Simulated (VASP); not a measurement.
Calculation: r2SCAN meta-GGA, VASP's PBE PAW potentials (set 64) (plane waves; VASP).

The input files of a VASP run:

### INCAR
```
ALGO = Normal
EDIFF = 1E-7
ENCUT = 530
IBRION = 6
ISIF = 3
ISMEAR = 1
LASPH = T
LCHARG = F
LMAXMIX = 4
LMIXTAU = T
LREAL = F
LWAVE = F
METAGGA = R2SCAN
NELM = 100
NFREE = 2
NSW = 1
POTIM = 0.015
PREC = Accurate
SIGMA = 0.1
SYSTEM = BaSi2
```

POSCAR:
```
BaSi2
5.4109290
  0.7510227340   0.0000000000   0.0000000000
 -0.3755113670   0.6504047349   0.0000000000
  0.0000000000   0.0000000000   0.9999999672
Ba Si
1 2
direct
  0.0000000000   0.0000000000   0.0000000000
  0.6666670000   0.3333330000   0.5645444693
  0.3333330000   0.6666670000   0.4354555307
```

KPOINTS:
```
Automatic mesh
0
Gamma
8 8 5
0 0 0
```

POTCAR, in this order: Ba_sv Si (PBE.64 set). Program: vasp_std.

What VASP printed:

OSZICAR:
```
       N       E                     dE             d eps       ncg     rms          rms(c)
DAV:   1     0.478934503131E+02    0.47893E+02   -0.80760E+03  1040   0.126E+03
DAV:   2    -0.435181661993E+02   -0.91412E+02   -0.87755E+02  1426   0.189E+02
DAV:   3    -0.488145469917E+02   -0.52964E+01   -0.52593E+01  1433   0.481E+01
DAV:   4    -0.489316547087E+02   -0.11711E+00   -0.11705E+00  1367   0.764E+00
DAV:   5    -0.489351718848E+02   -0.35172E-02   -0.35171E-02  1501   0.969E-01    0.685E+00
DAV:   6    -0.459261051597E+02    0.30091E+01   -0.10352E+00  1368   0.685E+00    0.419E+00
DAV:   7    -0.442171834535E+02    0.17089E+01   -0.11243E+00  1195   0.989E+00    0.118E+00
DAV:   8    -0.447272974814E+02   -0.51011E+00   -0.87960E-01  1170   0.817E+00    0.736E-01
DAV:   9    -0.451076118716E+02   -0.38031E+00   -0.50207E-01  1060   0.639E+00    0.405E-01
DAV:  10    -0.451442035937E+02   -0.36592E-01   -0.15953E-02  1225   0.118E+00    0.321E-01
DAV:  11    -0.451447454074E+02   -0.54181E-03   -0.40883E-02  1070   0.234E+00    0.130E-01
DAV:  12    -0.451636946557E+02   -0.18949E-01   -0.64626E-03  1155   0.810E-01    0.461E-02
DAV:  13    -0.451639274922E+02   -0.23284E-03   -0.12293E-04  1330   0.944E-02    0.434E-02
DAV:  14    -0.451648887485E+02   -0.96126E-03   -0.65777E-05  1145   0.957E-02    0.341E-02
DAV:  15    -0.451661680992E+02   -0.12794E-02   -0.89680E-04  1050   0.339E-01    0.309E-02
DAV:  16    -0.451661429751E+02    0.25124E-04   -0.91550E-05  1123   0.976E-02    0.162E-02
DAV:  17    -0.451661751377E+02   -0.32163E-04   -0.38142E-05  1105   0.633E-02    0.115E-02
DAV:  18    -0.451661730552E+02    0.20825E-05   -0.13385E-05  1270   0.310E-02    0.738E-03
DAV:  19    -0.451661796575E+02   -0.66023E-05   -0.19892E-06  1273   0.126E-02    0.578E-03
DAV:  20    -0.451661844630E+02   -0.48055E-05   -0.45767E-06  1270   0.179E-02    0.257E-03
DAV:  21    -0.451661835185E+02    0.94449E-06   -0.70388E-07  1140   0.828E-03    0.132E-03
DAV:  22    -0.451661839795E+02   -0.46102E-06   -0.76773E-08   635   0.260E-03    0.115E-03
DAV:  23    -0.451661839511E+02    0.28429E-07   -0.32172E-08   580   0.193E-03
   1 F= -.45166184E+02 E0= -.45166053E+02  d E =-.393223E-03
 Found     4 degrees of freedom:
 Adding 6 more for cell shape distortion
```

### OUTCAR
```
------------------------ aborting loop because EDIFF is reached ----------------------------------------
  FORCE on cell =-STRESS in cart. coord.  units (eV):
  Direction    XX          YY          ZZ          XY          YZ          ZX
  --------------------------------------------------------------------------------------
  Total       -0.0260136     -0.0260136     -0.0284162     -0.0000000     -0.0000000      0.0000000
  in kB       -0.5385911     -0.5385910     -0.5883342     -0.0000000     -0.0000000      0.0000000
  external PRESSURE =      -0.5551721 kB  Pullay stress =       0.0000000 kB
  volume of cell :       77.38
      direct lattice vectors                 reciprocal lattice vectors
     4.063730691  0.000000000  0.000000000     0.246079299  0.142073956  0.000000000
    -2.031865346  3.519293842  0.000000000     0.000000000  0.284147913  0.000000000
     0.000000000  0.000000000  5.410928822     0.000000000  0.000000000  0.184811154
 POSITION                                       TOTAL-FORCE (eV/Angst)
 -----------------------------------------------------------------------------------
      0.00000      0.00000      0.00000        -0.000000      0.000000      0.000000
      2.03187      1.17310      3.05471        -0.000000      0.000000     -0.015367
     -0.00000      2.34620      2.35622         0.000000     -0.000000      0.015367
 -----------------------------------------------------------------------------------
    total drift:                               -0.000000     -0.000000      0.000000
  FREE ENERGIE OF THE ION-ELECTRON SYSTEM (eV)
  ---------------------------------------------------
  free  energy   TOTEN  =       -45.1661839511 eV

  energy  without entropy=      -45.1657907285  energy(sigma->0) =      -45.16605288
```
(Selected blocks of OUTCAR.)

File stdout:
```
...
DAV:   8    -0.447272974814E+02   -0.51011E+00   -0.87960E-01  1170   0.817E+00    0.736E-01
DAV:   9    -0.451076118716E+02   -0.38031E+00   -0.50207E-01  1060   0.639E+00    0.405E-01
DAV:  10    -0.451442035937E+02   -0.36592E-01   -0.15953E-02  1225   0.118E+00    0.321E-01
DAV:  11    -0.451447454074E+02   -0.54181E-03   -0.40883E-02  1070   0.234E+00    0.130E-01
DAV:  12    -0.451636946557E+02   -0.18949E-01   -0.64626E-03  1155   0.810E-01    0.461E-02
DAV:  13    -0.451639274922E+02   -0.23284E-03   -0.12293E-04  1330   0.944E-02    0.434E-02
DAV:  14    -0.451648887485E+02   -0.96126E-03   -0.65777E-05  1145   0.957E-02    0.341E-02
DAV:  15    -0.451661680992E+02   -0.12794E-02   -0.89680E-04  1050   0.339E-01    0.309E-02
DAV:  16    -0.451661429751E+02    0.25124E-04   -0.91550E-05  1123   0.976E-02    0.162E-02
DAV:  17    -0.451661751377E+02   -0.32163E-04   -0.38142E-05  1105   0.633E-02    0.115E-02
DAV:  18    -0.451661730552E+02    0.20825E-05   -0.13385E-05  1270   0.310E-02    0.738E-03
DAV:  19    -0.451661796575E+02   -0.66023E-05   -0.19892E-06  1273   0.126E-02    0.578E-03
DAV:  20    -0.451661844630E+02   -0.48055E-05   -0.45767E-06  1270   0.179E-02    0.257E-03
DAV:  21    -0.451661835185E+02    0.94449E-06   -0.70388E-07  1140   0.828E-03    0.132E-03
DAV:  22    -0.451661839795E+02   -0.46102E-06   -0.76773E-08   635   0.260E-03    0.115E-03
DAV:  23    -0.451661839511E+02    0.28429E-07   -0.32172E-08   580   0.193E-03
   1 F= -.45166184E+02 E0= -.45166053E+02  d E =-.393223E-03
 Found     4 degrees of freedom:
 Adding 6 more for cell shape distortion
 Finite differences POTIM= 0.01500 DOF=  10

 -----------------------------------------------------------------------------
|                                                                             |
|     EEEEEEE  RRRRRR   RRRRRR   OOOOOOO  RRRRRR      ###     ###     ###     |
|     E        R     R  R     R  O     O  R     R     ###     ###     ###     |
|     E        R     R  R     R  O     O  R     R     ###     ###     ###     |
|     EEEEE    RRRRRR   RRRRRR   O     O  RRRRRR       #       #       #      |
|     E        R   R    R   R    O     O  R   R                               |
|     E        R    R   R    R   O     O  R    R      ###     ###     ###     |
|     EEEEEEE  R     R  R     R  OOOOOOO  R     R     ###     ###     ###     |
|                                                                             |
|     RE_READ_KPOINTS: the new IBZ does not contain all k-points of the       |
|     original IBZ.                                                           |
|                                                                             |
|     ... try setting KBLOWUP=.FALSE.                                         |
|     ... as a last resort: switch off symmetry                               |
|                                                                             |
|       ---->  I REFUSE TO CONTINUE WITH THIS SICK JOB ... BYE!!! <----       |
|                                                                             |
 -----------------------------------------------------------------------------
```

VASP stops with an error: RE_READ_KPOINTS: the new IBZ does not contain all k-points of the original IBZ. ... try setting KBLOWUP=.FALSE. ... as a last resort: switch off symmetry ----> I REFUSE TO CONTINUE WITH THIS SICK JOB ... BYE!!! <----

The structure comes from a computed database's BaSi2 entry (P-3m1); how it stands against other phases isn't given here. It was relaxed first.
